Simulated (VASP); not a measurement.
# LuAs (I-4m2) in VASP: single point with r2SCAN

Aim: the single point of LuAs with r2SCAN.

All numbers are computed with VASP 6.6.1; they aren't measurements. Logs are shortened: lines on timing, memory, paths and dates and some standing lists are left out, and cuts for length are marked.

**1. The cell of the first run**

It takes space group I-4m2 (No. 119, tetragonal). Conventional cell: a = 4.462 Å, b = 4.462 Å, c = 6.248 Å, α = 90.00°, β = 90.00°, γ = 90.00°. Lu (site symmetry -4m2) has 4 As at 2.72 Å within 3.6 Å. Within 3.6 Å of As (site symmetry -4m2) lie 4 Lu at 2.72 Å.

**2. Single point, r2SCAN (uniaxial z strain -1.0%)**

POSCAR

```
LuAs
1.0
    0.0000000000      3.1553796737      3.1238258770
    3.1553796737      0.0000000000      3.1238258770
    3.1553796737      3.1553796737      0.0000000000
Lu As
1 1
Direct
    0.0000000000      0.0000000000      0.0000000000
    0.2500000000      0.2500000000      0.2500000000
```

INCAR.step1

```
SYSTEM = LuAs
  ALGO = Normal
  EDIFF = 1E-5
  ENCUT = 560
  GGA = PE
  GGA_COMPAT = .False.
  ISMEAR = 0
  LASPH = .True.
  LCHARG = .False.
  LREAL = .False.
  LWAVE = .True.
  NBANDS = 27
  NELM = 120
  PREC = Accurate
  SIGMA = 0.01
```

INCAR.step2

```
SYSTEM = LuAs
  ALGO = Normal
  EDIFF = 1E-6
  ENCUT = 560
  GGA_COMPAT = .False.
  ISIF = 2
  ISMEAR = 0
  ISTART = 1
  LASPH = .True.
  LCHARG = .False.
  LMIXTAU = .True.
  LREAL = .False.
  LWAVE = .False.
  METAGGA = R2SCAN
  NBANDS = 27
  NELM = 120
  PREC = Accurate
  SIGMA = 0.01
```

KPOINTS

```
k-points
0
Gamma
  8 8 8
  0 0 0
```

Potentials or basis: VASP PAW PBE potentials, release 64 (Lu, As_d).

Started as:

```sh
$ cat potpaw_PBE.64/Lu/POTCAR potpaw_PBE.64/As_d/POTCAR > POTCAR
$ cp INCAR.step1 INCAR
$ mpirun -np 1 vasp_std > vasp.out
$ cp INCAR.step2 INCAR
$ mpirun -np 1 vasp_std > vasp.out
```

OUTCAR:

```text
SYSTEM = LuAs
   EDIFF = 1E-6
   ENCUT = 560
   ISIF = 2
   ISMEAR = 0
   ISTART = 1
   LASPH = .True.
   LREAL = .False.
   METAGGA = R2SCAN
   NELM = 120
   PREC = Accurate

 ion  position               nearest neighbor table
   1  0.000  0.000  0.000-   2 2.72   2 2.72   2 2.72   2 2.72
   2  0.250  0.250  0.250-   1 2.72   1 2.72   1 2.72   1 2.72

  LATTYP: Found a body centered tetragonal cell.
 ALAT       =     4.4623807290
 C/A-ratio  =     1.4000714268

  Lattice vectors:

 A1 = (   0.0000000000,  -3.1553796737,  -3.1238258770)
 A2 = (   0.0000000000,   3.1553796737,  -3.1238258770)
 A3 = (   3.1553796737,   0.0000000000,   3.1238258770)

Analysis of symmetry for initial positions (statically):
=====================================================================
 Subroutine PRICEL returns:
 Original cell was already a primitive cell.

 Routine SETGRP: Setting up the symmetry group for a
 body centered tetragonal supercell.

 Subroutine GETGRP returns: Found  8 space group operations
 (whereof  8 operations were pure point group operations)
 out of a pool of 16 trial point group operations.

The static configuration has the point symmetry D_2d.

Analysis of symmetry for dynamics (positions and initial velocities):
=====================================================================
 Subroutine PRICEL returns:
 Original cell was already a primitive cell.

 Routine SETGRP: Setting up the symmetry group for a
 body centered tetragonal supercell.

 Subroutine GETGRP returns: Found  8 space group operations
 (whereof  8 operations were pure point group operations)
 out of a pool of 16 trial point group operations.

The dynamic configuration has the point symmetry D_2d.

 Subroutine INISYM returns: Found  8 space group operations
 (whereof  8 operations are pure point group operations),
 and found     1 'primitive' translations

----------------------------------------------------------------------------------------

                                     Primitive cell

  volume of cell :      62.2043

  direct lattice vectors                    reciprocal lattice vectors
     0.000000000  3.155379674  3.123825877    -0.158459536  0.158459536  0.160060138
     3.155379674  0.000000000  3.123825877     0.158459536 -0.158459536  0.160060138
     3.155379674  3.155379674  0.000000000     0.158459536  0.158459536 -0.160060138

  length of vectors
     4.440124885  4.440124885  4.462380729     0.275387176  0.275387176  0.275387176

  position of ions in fractional coordinates (direct lattice)
     0.000000000  0.000000000  0.000000000
     0.250000000  0.250000000  0.250000000

  ion indices of the primitive-cell ions
   primitive index   ion index
                 1           1
                 2           2

----------------------------------------------------------------------------------------

 KPOINTS: k-points

Automatic generation of k-mesh.
 Grid dimensions read from file:
 generate k-points for:    8    8    8

 Generating k-lattice:

  Cartesian coordinates                     Fractional coordinates (reciprocal lattice)
    -0.019807442  0.019807442  0.020007517     0.125000000  0.000000000  0.000000000
     0.019807442 -0.019807442  0.020007517     0.000000000  0.125000000  0.000000000
     0.019807442  0.019807442 -0.020007517     0.000000000  0.000000000  0.125000000

  Length of vectors
     0.034423397  0.034423397  0.034423397

  Shift w.r.t. Gamma in fractional coordinates (k-lattice)
     0.000000000  0.000000000  0.000000000

 Subroutine IBZKPT returns following result:
 ===========================================

 Found     59 irreducible k-points:

 Following reciprocal coordinates:
            Coordinates               Weight
  0.000000  0.000000  0.000000      1.000000
  0.125000  0.000000  0.000000      8.000000
  0.250000  0.000000  0.000000      8.000000
  0.375000 -0.000000  0.000000      8.000000
  0.500000  0.000000  0.000000      4.000000
  0.125000  0.125000  0.000000      2.000000
[... 16 lines left out ...]
  0.250000  0.000000  0.125000     16.000000
  0.375000 -0.000000  0.125000     16.000000
 [... further k-points ...]
   k-points           NKPTS =     59   k-points in BZ     NKDIM =     59   number of bands    NBANDS=     27
   number of dos      NEDOS =    301   number of ions     NIONS =      2
   total plane-waves  NPLWV =  46656
   dimension x,y,z NGX =    36 NGY =   36 NGZ =   36
   dimension x,y,z NGXF=    72 NGYF=   72 NGZF=   72
   ions per type =               1   1
   NGX,Y,Z   is equivalent  to a cutoff of  13.48, 13.48, 13.41 a.u.
   NGXF,Y,Z  is equivalent  to a cutoff of  26.96, 26.96, 26.82 a.u.
 SYSTEM =  LuAs
   PREC   = accura    normal or accurate (medium, high low for compatibility)
   ISTART =      1    job   : 0-new  1-cont  2-samecut
   ICHARG =      0    charge: 1-file 2-atom 10-const
   ISPIN  =      1    spin polarized calculation?
   LNONCOLLINEAR =      F non collinear calculations
   LSORBIT =      F    spin-orbit coupling
   LASPH  =      T    aspherical Exc in radial PAW
   ENCUT  =  560.0 eV  41.16 Ry    6.42 a.u.   8.57  8.57  8.61*2*pi/ulx,y,z
   NELM   =    120;   NELMIN=  2; NELMDL=  0     # of ELM steps
   EDIFF  = 0.1E-05   stopping-criterion for ELM
   LREAL  =      F    real-space projection
   EDIFFG = 0.1E-04   stopping-criterion for IOM
   NSW    =      0    number of steps for IOM
   IBRION =     -1    ionic relax: 0-MD 1-quasi-New 2-CG
   NFREE  =      0    steps in history (QN), initial steepest desc. (CG)
   ISIF   =      2    stress and relaxation
   ISYM   =      2    0-nonsym 1-usesym 2-fastsym
   POTIM  = 0.5000    time-step for ionic-motion
   TEBEG  =    0.0;   TEEND  =   0.0 temperature during run
   PSTRESS=    0.0 pullay stress
   NELECT =      40.0000    total number of electrons
   NUPDOWN=      -1.0000    fix difference up-down
   EMIN   =  10.00;   EMAX   =-10.00  energy-range for DOS
   EFERMI =   0.00;   METHOD = LEGACY
   ISMEAR =     0;   SIGMA  =   0.01  broadening in eV -4-tet -1-fermi 0-gaus
   EFERMI_NEDOS =   21; number of points for ismear=-14 and -15
   IALGO  =     38    algorithm
   IMIX   =      4    mixing-type and parameters
     AMIX     =   0.40;   BMIX     =  1.00
     AMIX_MAG =   1.60;   BMIX_MAG =  1.00
  volume/ion in A,a.u.               =      31.10       209.89
  Fermi-wavevector in a.u.,A,eV,Ry     =   1.413041  2.670261 27.166552  1.996685
  Thomas-Fermi vector in A             =   2.534728
   LORBIT       =      0    0 simple, 1 ext, 2 COOP (PROOUT), +10 PAW based schemes
   METAGGA = R2SCAN    functional components
   LHFCALC =     F    Hartree Fock is set to
   AEXX    =    0.0000 exact exchange contribution
   IVDW    =     0    specifies the selected vdW correction
   LEPSILON=     F    determine dielectric tensor
   LRPA    =     F    only Hartree local field effects (RPA)
 non-spin polarized calculation
 Gauss-broadening in eV      SIGMA  =   0.01
  energy-cutoff  :      560.00
  volume of cell :       62.20
 maximum number of plane-waves:      1893
 NGX is ok and might be reduce to    36
   NGX = 17   NGY = 17   NGZ = 17

 number of electron      39.9999991 magnetization

 Free energy of the ion-electron system (eV)
  ---------------------------------------------------
  ext. energy  EPLUGINS =         0.00000000
  ---------------------------------------------------
  free energy    TOTEN  =       -55.14555153 eV

  energy without entropy =      -55.14555153  energy(sigma->0) =      -55.14555153

 E-fermi :  -0.0407     XC(G=0):  -9.9632

 val. band max:       -0.0952929467   @ k =   0.5000   0.0000   0.5000
 cond. band min:       1.8415879928   @ k =   0.5000   0.0000   0.5000
 fundamental gap:      1.9368809396
 Fermi energy:        -0.0406578183

 k-point     1 :       0.0000    0.0000    0.0000
  band No.  band energies     occupation
      1     -56.9965      2.00000
      2     -33.8161      2.00000
      3     -33.8158      2.00000
      4     -33.8158      2.00000
      5     -33.8019      2.00000
      6     -33.8017      2.00000
[... 19 lines left out ...]
     26       7.9987      0.00000
     27       9.4562      0.00000

 k-point     2 :       0.1250    0.0000    0.0000
  band No.  band energies     occupation
      1     -56.9964      2.00000
      2     -33.8159      2.00000
      3     -33.8156      2.00000
      4     -33.8153      2.00000
      5     -33.8019      2.00000
      6     -33.8017      2.00000
[... 19 lines left out ...]
     26       8.1115      0.00000
     27       8.6793      0.00000

 k-point     3 :       0.2500    0.0000    0.0000
  band No.  band energies     occupation
      1     -56.9961      2.00000
      2     -33.8156      2.00000
      3     -33.8153      2.00000
      4     -33.8141      2.00000
      5     -33.8019      2.00000
      6     -33.8017      2.00000
[... 19 lines left out ...]
     26       7.5697      0.00000
     27       8.1113      0.00000

 k-point     4 :       0.3750   -0.0000    0.0000
  band No.  band energies     occupation
      1     -56.9958      2.00000
      2     -33.8152      2.00000
      3     -33.8150      2.00000
      4     -33.8128      2.00000
      5     -33.8019      2.00000
      6     -33.8017      2.00000
[... 19 lines left out ...]
     26       6.5190      0.00000
     27       9.0787      0.00000

 k-point     5 :       0.5000    0.0000    0.0000
  band No.  band energies     occupation
      1     -56.9957      2.00000
      2     -33.8151      2.00000
      3     -33.8148      2.00000
      4     -33.8122      2.00000
      5     -33.8019      2.00000
      6     -33.8017      2.00000
[... 19 lines left out ...]
     26       5.8928      0.00000
     27      10.3549      0.00000

 k-point     6 :       0.1250    0.1250    0.0000
  band No.  band energies     occupation
      1     -56.9964      2.00000
      2     -33.8156      2.00000
      3     -33.8155      2.00000
      4     -33.8155      2.00000
      5     -33.8019      2.00000
      6     -33.8018      2.00000
[... 444 lines left out ...]
      1     -56.9954      2.00000
      2     -33.8139      2.00000
      3     -33.8139      2.00000
      4     -33.8124      2.00000
      5     -33.8022      2.00000
      6     -33.8016      2.00000
[... 19 lines left out ...]
     26       9.4699      0.00000
     27      10.2614      0.00000

 k-point    22 :       0.1250    0.0000    0.1250
  band No.  band energies     occupation
      1     -56.9964      2.00000
      2     -33.8159      2.00000
      3     -33.8155      2.00000
      4     -33.8152      2.00000
      5     -33.8020      2.00000
      6     -33.8017      2.00000
[... 19 lines left out ...]
     26       8.0540      0.00000
     27       8.3074      0.00000

 k-point    23 :       0.2500    0.0000    0.1250
  band No.  band energies     occupation
      1     -56.9961      2.00000
      2     -33.8155      2.00000
      3     -33.8152      2.00000
      4     -33.8143      2.00000
      5     -33.8020      2.00000
      6     -33.8017      2.00000
[... 19 lines left out ...]
     26       7.7284      0.00000
     27       8.6376      0.00000

 k-point    24 :       0.3750   -0.0000    0.1250
  band No.  band energies     occupation
      1     -56.9959      2.00000
      2     -33.8152      2.00000
      3     -33.8149      2.00000
      4     -33.8130      2.00000
      5     -33.8020      2.00000
      6     -33.8017      2.00000
[... 19 lines left out ...]
     26       7.2360      0.00000
     27       8.9094      0.00000

 [... further k-points ...]
[... 5 lines left out ...]
  --------------------------------------------------------------------------------------
  -------------------------------------------------------------------------------------
  Total        0.3160499      0.3160499      0.3334533      0.0000000      0.0000000      0.0000000
  in kB        8.1404087      8.1404087      8.5886616      0.0000000      0.0000000      0.0000000
  external PRESSURE =       8.2898263 kB  Pullay stress =       0.0000000 kB

 VOLUME and BASIS-vectors are now :
 -----------------------------------------------------------------------------
  energy-cutoff  :      560.00
  volume of cell :       62.20
      direct lattice vectors                 reciprocal lattice vectors
     0.000000000  3.155379674  3.123825877    -0.158459536  0.158459536  0.160060138
     3.155379674  0.000000000  3.123825877     0.158459536 -0.158459536  0.160060138
     3.155379674  3.155379674  0.000000000     0.158459536  0.158459536 -0.160060138

 POSITION                                       TOTAL-FORCE (eV/Angst)
 -----------------------------------------------------------------------------------
      0.00000      0.00000      0.00000         0.000000      0.000000     -0.000000
      1.57769      1.57769      1.56191        -0.000000     -0.000000      0.000000
 -----------------------------------------------------------------------------------
    total drift:                                0.000001      0.000001      0.000001

  FREE ENERGIE OF THE ION-ELECTRON SYSTEM (eV)
  ---------------------------------------------------
  free  energy   TOTEN  =       -55.1455515341 eV

  energy  without entropy=      -55.1455515341  energy(sigma->0) =      -55.14555153
```

Wall time 3.4 min (1 thread of Intel Xeon 6975P-C (Granite Rapids), shared host); peak memory 0.3 GiB.

Results:

| Property | Result |
| --- | --- |
| Free energy | -55.1456 eV |
| Pressure | 0.8 GPa |
| Band gap on the k mesh | 1.94 eV |

Levels at points of the mesh, in eV from the valence-band top:
```csv
k point,band 18,band 19,band 20,band 21,band 22,band 23
"(0.00, 0.00, 0.00)",-0.67,-0.67,-0.65,3.20,4.12,4.20
"(0.50, 0.00, 0.00)",-2.17,-0.40,-0.35,3.96,4.53,4.54
"(0.50, 0.50, 0.00)",-2.35,-0.05,-0.05,1.96,3.67,5.29
"(0.50, 0.00, 0.50)",-2.39,-0.02,0.00,1.94,3.68,5.27
```

Caveat: the cell differs from its parent crystal (uniaxial z strain -1.0%); the structure was generated, so it needn't be the stable form of LuAs; the PAW data sets were made with another functional, which shifts forces and pressure a little; spin-orbit coupling is left out, which moves the levels of the heavy elements. A k mesh can miss the band edges.
